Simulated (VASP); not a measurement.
Consider the following.

```
Rb
1.0
    4.91243     0.00000     0.00000
    0.00000     8.02197     0.00000
    0.00000     0.00000    24.32240
Rb
4
Cartesian
  2.45622   6.01647   8.68760
  4.09369   2.00549  11.00333
  0.81874   6.01647  13.31907
  2.45622   2.00549  15.63480
```

These are PBE GGA, VASP's PBE PAW potentials (set 64) (plane waves; VASP) values and carry that method's errors. Run with PREC = Normal, EDIFF = 1E-5, 400 eV cut-off, 6×4×1 Γ-centred mesh, first-order Methfessel-Paxton smearing of 0.10 eV, potentials Rb_sv.

The ions are relaxed. Give the cell that the relaxation ends in.

```
Rb
1.0
    4.91243     0.00000     0.00000
    0.00000     8.02197     0.00000
    0.00000     0.00000    24.32240
Rb
4
Direct
  0.44356   0.75000   0.37530
  0.91500   0.25000   0.43930
  0.08500   0.75000   0.56070
  0.55644   0.25000   0.62470
```

How much energy does the relaxation gain?

The energy (σ→0) changes by -11.4 meV/atom, in 11 ionic steps.

| step | E(σ→0) (eV) | max force (eV/Å) | pressure (GPa) | volume (Å³) |
|---|---|---|---|---|
| 1 | -3.2343 | 0.043 | -0.04 | 958.48 |
| 2 | -3.2346 | 0.043 | -0.04 | 958.48 |
| 3 | -3.2356 | 0.043 | -0.04 | 958.48 |
| 4 | -3.2375 | 0.042 | -0.04 | 958.48 |
| 5 | -3.2413 | 0.040 | -0.04 | 958.48 |
| 6 | -3.2481 | 0.033 | -0.03 | 958.48 |
| 7 | -3.2597 | 0.031 | -0.03 | 958.48 |
| 8 | -3.2739 | 0.031 | -0.01 | 958.48 |
| 9 | -3.2616 | 0.039 | 0.04 | 958.48 |
| 10 | -3.2763 | 0.030 | 0.00 | 958.48 |
| 11 | -3.2801 | 0.015 | 0.01 | 958.48 |

The cell is a thin slab with vacuum, built from Rb (bcc): (211) face.
